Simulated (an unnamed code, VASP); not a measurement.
CdHgBr3 in VASP and in the unnamed code

```xyz
5
Lattice="4.9951 0.0000 0.0000 0.0000 4.9951 0.0000 0.0000 0.0000 4.9951" Properties=species:S:1:pos:R:3 pbc="T T T"
Cd    2.4975    2.4975    2.4975
Hg    0.0000    0.0000    0.0000
Br    2.4975    0.0000    0.0000
Br    0.0000    0.0000    2.4975
Br    0.0000    2.4975    0.0000
```

Change from the starting cell: species swapped into the PrAlO3 type (Pm-3m, No. 221).

Alike in both runs: task relaxation of cell and atoms; functional PBE; k mesh 4 × 4 × 4; occupations gaussian, width 0.1 eV; no spin polarisation.

|  | VASP | unnamed code |
| --- | --- | --- |
| version | VASP 6.6.1 | unnamed code |
| potentials or method | VASP PAW PBE potentials, release 64 (Cd, Hg, Br) | scalar-relativistic, plane waves, PAW |
| plane-wave cutoff (eV) | 600 | 420 |
| valence electrons in the cell | 45 | 61 |

The unnamed code gave:

| Property | Result |
| --- | --- |
| gap on the k mesh at the Fermi level, each at its own relaxed structure (eV) | none |
| relaxed volume (Å³/atom) | 33.92 |
| relaxed cell length with the largest relative difference (Å) | 5.535 |
| energy change over the relaxation (meV/atom) | -337 |

Question: Which values does VASP return?

Answer: gap on the k mesh at the Fermi level, each at its own relaxed structure (eV): none; relaxed volume (Å³/atom): 34.20; relaxed cell length with the largest relative difference (Å): 5.550; energy change over the relaxation (meV/atom): -353.

A gap of «none» marks a metal or a gap that the smearing closes. The two sets of potentials don't hold the same shells in valence.

Caveats: the volume moved by over 15 %; an odd number of electrons without spin polarisation forces a metal; a magnetic or distorted state may lie lower. The runs have no spin-orbit coupling, so splittings on Hg are missing.

Cost of the runs:

|  | VASP | unnamed code |
| --- | --- | --- |
| wall time | not given | 29 s |
| run on | 1 core | 1 thread |
| processor | Intel Xeon Platinum 8488C (Sapphire Rapids) | Arm Neoverse V2 |
| launch command | `mpirun -np 1 vasp_std > vasp.out` | `dft run input.yaml --threads 1 --pin off --max-ram 2048MiB --backend cpu --events-out ev --progress --plain --runs-dir out` |

Each time is that of a single run on a shared host, so it is rough. The unnamed code's time covers its whole relaxation, of 7 steps. The unnamed code was a development build. These times show the scale of the cost.
